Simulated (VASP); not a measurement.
# Ca3P2 (P1) in VASP: single point with PBE

Aim: the single point of Ca3P2 with PBE.

Everything below comes from runs of VASP 6.6.1. Logs are shortened: lines on timing, memory, paths and dates and some standing lists are left out, and cuts for length are marked.

**1. The cell of the first run**

The typed cell holds 10 atoms: a = 7.271 Å, b = 7.282 Å, c = 7.616 Å, α = 61.26°, β = 61.36°, γ = 59.99°.

**2. Single point, PBE**

The input, INCAR:

```
SYSTEM = Ca3P2
PREC = Accurate
ENCUT = 500
EDIFF = 1E-6
ISMEAR = 0
SIGMA = 0.1
LREAL = .FALSE.
LASPH = .TRUE.
NELM = 120
ALGO = Normal
ISIF = 2
LWAVE = .FALSE.
LCHARG = .FALSE.
GGA = PE
NBANDS = 51
GGA_COMPAT = .FALSE.
```

The input, KPOINTS:

```
regular mesh
0
G
  3 3 3
  0 0 0
```

The input, POSCAR:

```
Ca3P2
1.0
   -3.6387314361      6.2952921051      0.0068841440
   -7.2819345502     -0.0022053293      0.0125598889
   -3.6510770372      2.0986839042      6.3451770096
Ca P
6 4
Direct
    0.5418962948      0.9566260413      0.2507187114
    0.9574719604      0.2501144144      0.2499767239
    0.2497588612      0.5426145758      0.2496030320
    0.7508663519      0.4567582665      0.7508700329
    0.0421159933      0.7505828096      0.7502715216
    0.4577522339      0.0427370134      0.7495215517
    0.6444207577      0.6448801196      0.0664133157
    0.8557379093      0.8553126661      0.4333780161
    0.3556768324      0.3553308264      0.9331724187
    0.1443028051      0.1450432669      0.5660746759
```

Potentials or basis: VASP PAW PBE potentials, release 64 (Ca_sv, P).

Started as:

```
> cat potpaw_PBE.64/Ca_sv/POTCAR potpaw_PBE.64/P/POTCAR > POTCAR
> mpirun -np 1 vasp_std > vasp.out
```

OUTCAR:

```text
SYSTEM = Ca3P2
   PREC = Accurate
   ENCUT = 500
   EDIFF = 1E-6
   ISMEAR = 0
   LREAL = .FALSE.
   LASPH = .TRUE.
   NELM = 120
   ISIF = 2
   GGA = PE

 ion  position               nearest neighbor table
   1  0.542  0.957  0.251-   7 2.84   8 2.84  10 2.92   9 2.93
   2  0.957  0.250  0.250-   8 2.84   7 2.84   9 2.92  10 2.92
   3  0.250  0.543  0.250-   7 2.83   8 2.84  10 2.92   9 2.93
   4  0.751  0.457  0.751-  10 2.83   9 2.84   8 2.92   7 2.93
   5  0.042  0.751  0.750-  10 2.83   9 2.84   7 2.92   8 2.93
   6  0.458  0.043  0.750-  10 2.84   9 2.84   7 2.92   8 2.93
   7  0.644  0.645  0.066-   3 2.83   2 2.84   1 2.84   5 2.92   6 2.92   4 2.93
   8  0.856  0.855  0.433-   2 2.84   3 2.84   1 2.84   4 2.92   6 2.93   5 2.93
   9  0.356  0.355  0.933-   4 2.84   5 2.84   6 2.84   2 2.92   1 2.93   3 2.93
  10  0.144  0.145  0.566-   5 2.83   4 2.83   6 2.84   3 2.92   2 2.92   1 2.92

  LATTYP: Found a triclinic cell.
 ALAT       =     7.2753993073
 B/A-ratio  =     0.9994300577
 C/A-ratio  =     1.0440635591
 COS(alpha) =     0.0010426996
 COS(beta)  =     0.4781133763
 COS(gamma) =     0.4988143101

  Lattice vectors:

 A1 = (   3.6432031141,   6.2974974344,  -0.0056757449)
 A2 = (  -3.6387314361,   6.2952921051,   0.0068841440)
 A3 = (   3.6308575130,   2.1008892335,   6.3326171207)

Analysis of symmetry for initial positions (statically):
=====================================================================
 Subroutine PRICEL returns:
 Original cell was already a primitive cell.

 Routine SETGRP: Setting up the symmetry group for a
 triclinic supercell.

 Subroutine GETGRP returns: Found  1 space group operations
 (whereof  1 operations were pure point group operations)
 out of a pool of  2 trial point group operations.

The static configuration has the point symmetry C_1 .

Analysis of symmetry for dynamics (positions and initial velocities):
=====================================================================
 Subroutine PRICEL returns:
 Original cell was already a primitive cell.

 Routine SETGRP: Setting up the symmetry group for a
 triclinic supercell.

 Subroutine GETGRP returns: Found  1 space group operations
 (whereof  1 operations were pure point group operations)
 out of a pool of  2 trial point group operations.

The dynamic configuration has the point symmetry C_1 .

 Subroutine INISYM returns: Found  1 space group operations
 (whereof  1 operations are pure point group operations),
 and found     1 'primitive' translations

----------------------------------------------------------------------------------------

                                     Primitive cell

  volume of cell :     290.6279

  direct lattice vectors                    reciprocal lattice vectors
    -3.638731436  6.295292105  0.006884144    -0.000138846  0.158826143 -0.052612056
    -7.281934550 -0.002205329  0.012559889    -0.137393199 -0.079356667 -0.052809968
    -3.651077037  2.098683904  6.345177010     0.000272112 -0.000015235  0.157761631

  length of vectors
     7.271252749  7.281945716  7.615517641     0.167313453  0.167222200  0.157761867

  position of ions in fractional coordinates (direct lattice)
     0.541896295  0.956626041  0.250718711
     0.957471960  0.250114414  0.249976724
     0.249758861  0.542614576  0.249603032
     0.750866352  0.456758267  0.750870033
     0.042115993  0.750582810  0.750271522
     0.457752234  0.042737013  0.749521552
     0.644420758  0.644880120  0.066413316
     0.855737909  0.855312666  0.433378016
     0.355676832  0.355330826  0.933172419
     0.144302805  0.145043267  0.566074676

  ion indices of the primitive-cell ions
   primitive index   ion index
                 1           1
                 2           2
                 3           3
                 4           4
                 5           5
                 6           6
                 7           7
                 8           8
                 9           9
                10          10

----------------------------------------------------------------------------------------

 KPOINTS: regular mesh

Automatic generation of k-mesh.
 Grid dimensions read from file:
 generate k-points for:    3    3    3

 Generating k-lattice:

  Cartesian coordinates                     Fractional coordinates (reciprocal lattice)
    -0.000046282  0.052942048 -0.017537352     0.333333333  0.000000000  0.000000000
    -0.045797733 -0.026452222 -0.017603323     0.000000000  0.333333333  0.000000000
     0.000090704 -0.000005078  0.052587210    -0.000000000 -0.000000000  0.333333333

  Length of vectors
     0.055771151  0.055740733  0.052587289

  Shift w.r.t. Gamma in fractional coordinates (k-lattice)
     0.000000000  0.000000000  0.000000000

 Subroutine IBZKPT returns following result:
 ===========================================

 Found     14 irreducible k-points:

 Following reciprocal coordinates:
            Coordinates               Weight
  0.000000  0.000000  0.000000      1.000000
  0.333333  0.000000  0.000000      2.000000
  0.000000  0.333333 -0.000000      2.000000
  0.333333  0.333333  0.000000      2.000000
 -0.333333  0.333333 -0.000000      2.000000
 -0.000000 -0.000000  0.333333      2.000000
  0.333333 -0.000000  0.333333      2.000000
 -0.333333  0.000000  0.333333      2.000000
  0.000000  0.333333  0.333333      2.000000
  0.333333  0.333333  0.333333      2.000000
 -0.333333  0.333333  0.333333      2.000000
 -0.000000 -0.333333  0.333333      2.000000
  0.333333 -0.333333  0.333333      2.000000
 -0.333333 -0.333333  0.333333      2.000000
   k-points           NKPTS =     14   k-points in BZ     NKDIM =     14   number of bands    NBANDS=     51
   number of dos      NEDOS =    301   number of ions     NIONS =     10
   total plane-waves  NPLWV = 163296
   dimension x,y,z NGX =    54 NGY =   54 NGZ =   56
   dimension x,y,z NGXF=   108 NGYF=  108 NGZF=  112
   ions per type =               6   4
   NGX,Y,Z   is equivalent  to a cutoff of  12.35, 12.33, 12.22 a.u.
   NGXF,Y,Z  is equivalent  to a cutoff of  24.69, 24.66, 24.45 a.u.
 SYSTEM =  Ca3P2
   PREC   = accura    normal or accurate (medium, high low for compatibility)
   ISTART =      0    job   : 0-new  1-cont  2-samecut
   ICHARG =      2    charge: 1-file 2-atom 10-const
   ISPIN  =      1    spin polarized calculation?
   LNONCOLLINEAR =      F non collinear calculations
   LSORBIT =      F    spin-orbit coupling
   LASPH  =      T    aspherical Exc in radial PAW
   ENCUT  =  500.0 eV  36.75 Ry    6.06 a.u.  13.26 13.28 13.88*2*pi/ulx,y,z
   NELM   =    120;   NELMIN=  2; NELMDL= -5     # of ELM steps
   EDIFF  = 0.1E-05   stopping-criterion for ELM
   LREAL  =      F    real-space projection
   EDIFFG = 0.1E-04   stopping-criterion for IOM
   NSW    =      0    number of steps for IOM
   IBRION =     -1    ionic relax: 0-MD 1-quasi-New 2-CG
   NFREE  =      0    steps in history (QN), initial steepest desc. (CG)
   ISIF   =      2    stress and relaxation
   ISYM   =      2    0-nonsym 1-usesym 2-fastsym
   POTIM  = 0.5000    time-step for ionic-motion
   TEBEG  =    0.0;   TEEND  =   0.0 temperature during run
   PSTRESS=    0.0 pullay stress
   NELECT =      80.0000    total number of electrons
   NUPDOWN=      -1.0000    fix difference up-down
   EMIN   =  10.00;   EMAX   =-10.00  energy-range for DOS
   EFERMI =   0.00;   METHOD = LEGACY
   ISMEAR =     0;   SIGMA  =   0.10  broadening in eV -4-tet -1-fermi 0-gaus
   EFERMI_NEDOS =   21; number of points for ismear=-14 and -15
   IALGO  =     38    algorithm
   IMIX   =      4    mixing-type and parameters
     AMIX     =   0.40;   BMIX     =  1.00
     AMIX_MAG =   1.60;   BMIX_MAG =  1.00
  volume/ion in A,a.u.               =      29.06       196.13
  Fermi-wavevector in a.u.,A,eV,Ry     =   1.064941  2.012448 15.430371  1.134100
  Thomas-Fermi vector in A             =   2.200477
   LORBIT       =      0    0 simple, 1 ext, 2 COOP (PROOUT), +10 PAW based schemes
   GGA     = PE    functional components
   LHFCALC =     F    Hartree Fock is set to
   AEXX    =    0.0000 exact exchange contribution
   IVDW    =     0    specifies the selected vdW correction
   LEPSILON=     F    determine dielectric tensor
   LRPA    =     F    only Hartree local field effects (RPA)
 non-spin polarized calculation
 Gauss-broadening in eV      SIGMA  =   0.10
  energy-cutoff  :      500.00
  volume of cell :      290.63
 maximum number of plane-waves:      7393
 NGX is ok and might be reduce to    54
   NGX = 27   NGY = 27   NGZ = 27

 number of electron      79.9999995 magnetization

 Free energy of the ion-electron system (eV)
  ---------------------------------------------------
  ext. energy  EPLUGINS =         0.00000000
  ---------------------------------------------------
  free energy    TOTEN  =       -44.26421219 eV

  energy without entropy =      -44.26421219  energy(sigma->0) =      -44.26421219

 E-fermi :   2.5751     XC(G=0):  -8.4083

 val. band max:        2.0399337890   @ k =   0.0000   0.0000   0.0000
 cond. band min:       3.5568732377   @ k =   0.0000   0.0000   0.0000
 fundamental gap:      1.5169394487
 Fermi energy:         2.5750834104

 k-point     1 :       0.0000    0.0000    0.0000
  band No.  band energies     occupation
      1     -37.9070      2.00000
      2     -37.8972      2.00000
      3     -37.8938      2.00000
      4     -37.8887      2.00000
      5     -37.8876      2.00000
      6     -37.8833      2.00000
[... 43 lines left out ...]
     50       5.9642      0.00000
     51       5.9723      0.00000

 k-point     2 :       0.3333    0.0000    0.0000
  band No.  band energies     occupation
      1     -37.9052      2.00000
      2     -37.8981      2.00000
      3     -37.8936      2.00000
      4     -37.8901      2.00000
      5     -37.8872      2.00000
      6     -37.8835      2.00000
[... 640 lines left out ...]
 k-point    14 :      -0.3333   -0.3333    0.3333
  band No.  band energies     occupation
      1     -37.9025      2.00000
      2     -37.9007      2.00000
      3     -37.8921      2.00000
      4     -37.8908      2.00000
      5     -37.8874      2.00000
      6     -37.8842      2.00000
[... 43 lines left out ...]
     50       6.2604      0.00000
     51       6.5266      0.00000

------------------------ aborting loop because EDIFF is reached ----------------------------------------

  FORCE on cell =-STRESS in cart. coord.  units (eV):
  Direction    XX          YY          ZZ          XY          YZ          ZX
  --------------------------------------------------------------------------------------
  -------------------------------------------------------------------------------------
  Total        0.2417999      0.3450272      0.1866843     -0.0079748     -0.0500880      0.1411443
  in kB        1.3329976      1.9020704      1.0291557     -0.0439638     -0.2761258      0.7781024
  external PRESSURE =       1.4214079 kB  Pullay stress =       0.0000000 kB

 VOLUME and BASIS-vectors are now :
 -----------------------------------------------------------------------------
  energy-cutoff  :      500.00
  volume of cell :      290.63
      direct lattice vectors                 reciprocal lattice vectors
    -3.638731436  6.295292105  0.006884144    -0.000138846  0.158826143 -0.052612056
    -7.281934550 -0.002205329  0.012559889    -0.137393199 -0.079356667 -0.052809968
    -3.651077037  2.098683904  6.345177010     0.000272112 -0.000015235  0.157761631

 POSITION                                       TOTAL-FORCE (eV/Angst)
 -----------------------------------------------------------------------------------
     -9.85330      3.93547      1.60660        -0.011849     -0.000963     -0.004013
     -6.21798      6.55164      1.59588        -0.005056      0.002192      0.003225
     -5.77141      2.09495      1.59231         0.005786     -0.000735     -0.004930
     -8.79977      6.30175      4.77531        -0.010200     -0.008924     -0.002674
     -8.35824      1.83806      4.77032         0.013404      0.000434     -0.008086
     -4.71341      4.45460      4.75953        -0.000527      0.000827      0.001189
     -7.28333      4.19478      0.43394         0.007219     -0.000947      0.004294
    -10.92443      6.29476      2.76649        -0.003426     -0.003511      0.000029
     -7.28879      4.19674      5.92806        -0.003464      0.002633      0.000501
     -3.64806      2.09612      3.59466         0.008114      0.008995      0.010464
 -----------------------------------------------------------------------------------
    total drift:                                0.000105     -0.000016      0.000051

  FREE ENERGIE OF THE ION-ELECTRON SYSTEM (eV)
  ---------------------------------------------------
  free  energy   TOTEN  =       -44.2642121871 eV

  energy  without entropy=      -44.2642121871  energy(sigma->0) =      -44.26421219
```

Wall time 2.7 min (1 thread of AMD EPYC 9R45 (Zen 5), shared host); peak memory 0.43 GiB.

What came out:

```
Free energy            : -44.2642 eV
Pressure               : 0.1 GPa
Largest force          : 0.016 eV/Å
Band gap on the k mesh : 1.52 eV
```

Forces on the atoms (eV/Å):
```
Ca  -0.012 -0.001 -0.004
Ca  -0.005  0.002  0.003
Ca   0.006 -0.001 -0.005
Ca  -0.010 -0.009 -0.003
Ca   0.013  0.000 -0.008
Ca  -0.001  0.001  0.001
P    0.007 -0.001  0.004
P   -0.003 -0.004  0.000
P   -0.003  0.003  0.001
P    0.008  0.009  0.010
```

Stress tensor (GPa, compression positive):
```
 0.13  0.00  0.08
 0.00  0.19 -0.03
 0.08 -0.03  0.10
```

A k mesh can miss the band edges.
